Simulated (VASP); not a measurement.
# Mo2C (P6_3/mmc) in VASP: notebook, part 2 of 2

VASP 6.6.1. The steps go on from the part before.

## Step 5: Single point, PBE

This run uses another cell than the first one, of 20.22 Å³/atom, 1.211 times its volume.

Contents of INCAR:

```
SYSTEM = Mo2C
  ALGO = Normal
  EDIFF = 1E-6
  ENCUT = 600
  GGA = PE
  GGA_COMPAT = .False.
  ISIF = 2
  ISMEAR = 0
  LASPH = .True.
  LCHARG = .False.
  LREAL = .False.
  LWAVE = .False.
  NBANDS = 41
  NELM = 120
  PREC = Accurate
  SIGMA = 0.1
```

Contents of KPOINTS:

```
k-points
0
Gamma
  12 12 6
  0 0 0
```

Contents of POSCAR:

```
Mo2C
1.0
    4.1431231320      0.0000000000      0.0000000000
   -2.0715615660      3.5880498833      0.0000000000
    0.0000000000      0.0000000000      8.1619283109
Mo C
4 2
Direct
    0.0000000000      0.0000000000      0.2500000000
    0.0000000000      0.0000000000      0.7500000000
    0.3333333333      0.6666666667      0.7500000000
    0.6666666667      0.3333333333      0.2500000000
    0.0000000000      0.0000000000      0.0000000000
    0.0000000000      0.0000000000      0.5000000000
```

Potentials or basis: VASP PAW PBE potentials, release 64 (Mo_sv, C).

The run is started by

```bash
$ cat potpaw_PBE.64/Mo_sv/POTCAR potpaw_PBE.64/C/POTCAR > POTCAR
$ mpirun -np 1 vasp_std > vasp.out
```

OUTCAR:

```text
SYSTEM = Mo2C
   EDIFF = 1E-6
   ENCUT = 600
   GGA = PE
   ISIF = 2
   ISMEAR = 0
   LASPH = .True.
   LREAL = .False.
   NELM = 120
   PREC = Accurate

 ion  position               nearest neighbor table
   1  0.000  0.000  0.250-   5 2.04   6 2.04   4 2.39   4 2.39   4 2.39
   2  0.000  0.000  0.750-   5 2.04   6 2.04   3 2.39   3 2.39   3 2.39
   3  0.333  0.667  0.750-   2 2.39   2 2.39   2 2.39
   4  0.667  0.333  0.250-   1 2.39   1 2.39   1 2.39
   5  0.000  0.000  0.000-   1 2.04   2 2.04
   6  0.000  0.000  0.500-   1 2.04   2 2.04

  LATTYP: Found a hexagonal cell.
 ALAT       =     4.1431231320
 C/A-ratio  =     1.9699941447

  Lattice vectors:

 A1 = (   4.1431231320,   0.0000000000,   0.0000000000)
 A2 = (  -2.0715615660,   3.5880498833,   0.0000000000)
 A3 = (   0.0000000000,   0.0000000000,   8.1619283109)

Analysis of symmetry for initial positions (statically):
=====================================================================
 Subroutine PRICEL returns:
 Original cell was already a primitive cell.

 Routine SETGRP: Setting up the symmetry group for a
 hexagonal supercell.

 Subroutine GETGRP returns: Found 24 space group operations
 (whereof 12 operations were pure point group operations)
 out of a pool of 24 trial point group operations.

The static configuration has the point symmetry D_3d.
 The point group associated with its full space group is D_6h.

Analysis of symmetry for dynamics (positions and initial velocities):
=====================================================================
 Subroutine PRICEL returns:
 Original cell was already a primitive cell.

 Routine SETGRP: Setting up the symmetry group for a
 hexagonal supercell.

 Subroutine GETGRP returns: Found 24 space group operations
[... 124 lines left out ...]
   NUPDOWN=      -1.0000    fix difference up-down
   EMIN   =  10.00;   EMAX   =-10.00  energy-range for DOS
   EFERMI =   0.00;   METHOD = LEGACY
   ISMEAR =     0;   SIGMA  =   0.10  broadening in eV -4-tet -1-fermi 0-gaus
   EFERMI_NEDOS =   21; number of points for ismear=-14 and -15
   IALGO  =     38    algorithm
   IMIX   =      4    mixing-type and parameters
     AMIX     =   0.40;   BMIX     =  1.00
     AMIX_MAG =   1.60;   BMIX_MAG =  1.00
  volume/ion in A,a.u.               =      20.22       136.47
  Fermi-wavevector in a.u.,A,eV,Ry     =   1.322742  2.499620 23.805383  1.749646
  Thomas-Fermi vector in A             =   2.452401
   LORBIT       =      0    0 simple, 1 ext, 2 COOP (PROOUT), +10 PAW based schemes
   GGA     = PE    functional components
   LHFCALC =     F    Hartree Fock is set to
   AEXX    =    0.0000 exact exchange contribution
   IVDW    =     0    specifies the selected vdW correction
   LEPSILON=     F    determine dielectric tensor
   LRPA    =     F    only Hartree local field effects (RPA)
 non-spin polarized calculation
 Gauss-broadening in eV      SIGMA  =   0.10
  energy-cutoff  :      600.00
  volume of cell :      121.33
 maximum number of plane-waves:      4074
 NGX is ok and might be reduce to    36
   NGX = 17   NGY = 17   NGZ = 33

 number of electron      63.9999993 magnetization

 Free energy of the ion-electron system (eV)
  ---------------------------------------------------
  ext. energy  EPLUGINS =         0.00000000
  ---------------------------------------------------
  free energy    TOTEN  =       -48.86484401 eV

  energy without entropy =      -48.84241608  energy(sigma->0) =      -48.85363004

 E-fermi :   5.5552     XC(G=0): -10.2517

 val. band max:        5.5487635893   @ k =   0.2500   0.2500   0.0000
 cond. band min:       5.5552952803   @ k =   0.2500   0.0000   0.3333
 fundamental gap:      0.0065316910
 Fermi energy:         5.5551902709

 k-point     1 :       0.0000    0.0000    0.0000
  band No.  band energies     occupation
      1     -55.6071      2.00000
      2     -55.6069      2.00000
      3     -54.7337      2.00000
      4     -54.7336      2.00000
      5     -30.2808      2.00000
      6     -30.2808      2.00000
[... 1045 lines left out ...]
     40       8.0468      0.00000
     41       8.5725      0.00000

 [... further k-points ...]
[... 5 lines left out ...]
  --------------------------------------------------------------------------------------
  -------------------------------------------------------------------------------------
  Total        0.2929919      0.2929919      0.0355196     -0.0000000     -0.0000000      0.0000000
  in kB        3.8688966      3.8688966      0.4690294     -0.0000000     -0.0000000      0.0000000
  external PRESSURE =       2.7356075 kB  Pullay stress =       0.0000000 kB

 VOLUME and BASIS-vectors are now :
 -----------------------------------------------------------------------------
  energy-cutoff  :      600.00
  volume of cell :      121.33
      direct lattice vectors                 reciprocal lattice vectors
     4.143123132  0.000000000  0.000000000     0.241363814  0.139351463  0.000000000
    -2.071561566  3.588049883  0.000000000     0.000000000  0.278702926  0.000000000
     0.000000000  0.000000000  8.161928311     0.000000000  0.000000000  0.122520067

 POSITION                                       TOTAL-FORCE (eV/Angst)
 -----------------------------------------------------------------------------------
      0.00000      0.00000      2.04048         0.000000     -0.000000      0.000000
      0.00000      0.00000      6.12145         0.000000     -0.000000      0.000000
     -0.00000      2.39203      6.12145        -0.000000      0.000000     -0.000000
      2.07156      1.19602      2.04048         0.000000      0.000000     -0.000000
      0.00000      0.00000      0.00000         0.000000      0.000000      0.000000
      0.00000      0.00000      4.08096         0.000000      0.000000      0.000000
 -----------------------------------------------------------------------------------
    total drift:                               -0.000000      0.000000     -0.000000

  FREE ENERGIE OF THE ION-ELECTRON SYSTEM (eV)
  ---------------------------------------------------
  free  energy   TOTEN  =       -48.8648440116 eV

  energy  without entropy=      -48.8424160780  energy(sigma->0) =      -48.85363004
```

OSZICAR:

```text
N       E                     dE             d eps       ncg     rms          rms(c)
DAV:   1     0.772375597545E+03    0.77238E+03   -0.41518E+04  6584   0.170E+03
DAV:   2    -0.194680717349E+02   -0.79184E+03   -0.76486E+03  7047   0.484E+02
DAV:   3    -0.536916601613E+02   -0.34224E+02   -0.32475E+02  8458   0.890E+01
DAV:   4    -0.545899753005E+02   -0.89832E+00   -0.88458E+00  7487   0.123E+01
DAV:   5    -0.546183735312E+02   -0.28398E-01   -0.28336E-01  8340   0.193E+00    0.324E+01
DAV:   6    -0.563445420473E+02   -0.17262E+01   -0.53348E+01  8103   0.396E+01    0.258E+01
DAV:   7    -0.509826407636E+02    0.53619E+01   -0.43476E+01  7393   0.329E+01    0.130E+01
DAV:   8    -0.491178214327E+02    0.18648E+01   -0.10829E+01  7782   0.179E+01    0.829E+00
DAV:   9    -0.488703947196E+02    0.24743E+00   -0.87300E-01  8287   0.549E+00    0.160E+00
DAV:  10    -0.488680557479E+02    0.23390E-02   -0.13489E-01  8765   0.193E+00    0.797E-01
DAV:  11    -0.488649989314E+02    0.30568E-02   -0.19623E-02  7723   0.109E+00    0.160E-01
DAV:  12    -0.488648293600E+02    0.16957E-03   -0.95010E-04  7758   0.254E-01    0.468E-02
DAV:  13    -0.488648390395E+02   -0.96795E-05   -0.10056E-04  7793   0.634E-02    0.328E-02
DAV:  14    -0.488648440789E+02   -0.50395E-05   -0.30197E-05  8592   0.260E-02    0.121E-02
DAV:  15    -0.488648440116E+02    0.67304E-07   -0.43208E-06  6974   0.101E-02
   1 F= -.48864844E+02 E0= -.48853630E+02  d E =-.224279E-01
```

It took 4.2 min on 1 thread of AMD EPYC 9R45 (Zen 5), shared host; peak memory 0.48 GiB.

What came out:

| Quantity | Value |
| --- | --- |
| Free energy | -48.8648 eV |
| Pressure | 0.3 GPa |
| Band gap on the k mesh | zero (band 32 reaches 5.77 eV, above the bottom of band 33 at 5.31 eV) |

Stress tensor (GPa, compression positive):
```
0.39 0.00 0.00
0.00 0.39 0.00
0.00 0.00 0.05
```

## Step 6: Overview

```csv
task,cell,k mesh,gap on the mesh (eV),pressure (GPa)
single point,"a = 4.152, b = 4.152, c = 6.712 Å, angles 90.0, 90.0, 120.0°, 6 atoms",6 × 6 × 4,none,48.0
single point,"a = 4.143, b = 4.143, c = 8.162 Å, angles 90.0, 90.0, 120.0°, 6 atoms",6 × 6 × 4,none,0.5
relaxation of cell and atoms,"relaxed from a = 4.152, b = 4.152, c = 6.712 Å, angles 90.0, 90.0, 120.0°, 6 atoms",6 × 6 × 4,none,-0.1
single point,"a = 4.143, b = 4.143, c = 8.162 Å, angles 90.0, 90.0, 120.0°, 6 atoms",12 × 12 × 6,none,0.3
```

Alike in all rows: level PBE; potentials or basis VASP PAW PBE potentials, release 64 (Mo_sv, C); no spin polarisation; cutoff (eV) 600; smearing gaussian 0.1 eV.

Caveats: the volume moved by over 15 % at a fixed basis, so the end points are rough (some runs).

Total energies depend on the potentials used, so only differences within one code and one set of settings carry meaning.
